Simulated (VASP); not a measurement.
A 63-atom supercell of BN (zinc blende) holds Si on the B site with a neighbouring N vacancy in charge state +0. It is computed in two spin states, each at its own PBE geometry with no further relaxation: a closed-shell one (0 μB, run without spin polarisation, so an open-shell singlet is not tried) and one with the total moment held at 2 μB. Method: HSE06 screened hybrid, VASP's PBE PAW potentials (set 64) (plane waves; VASP 6.6.1). Numerical set-up: PREC = Normal, LREAL = Auto, ISYM = 0, EDIFF = 1E-5, 400 eV cut-off, 1×1×1 Γ-centred mesh, Gaussian smearing of 0.050 eV, potentials B N Si.

The supercell is sampled at Γ alone, which is coarse: total energies, pressure and levels can be off, energies of defects by several tenths of an eV.

Task: Which spin state lies lower, and by how much?

Result: The state with 2 μB lies lower, by 0.35 eV.

The cell is a supercell with a defect, built from BN (zinc blende). The cell's shape comes from a PBE relaxation.
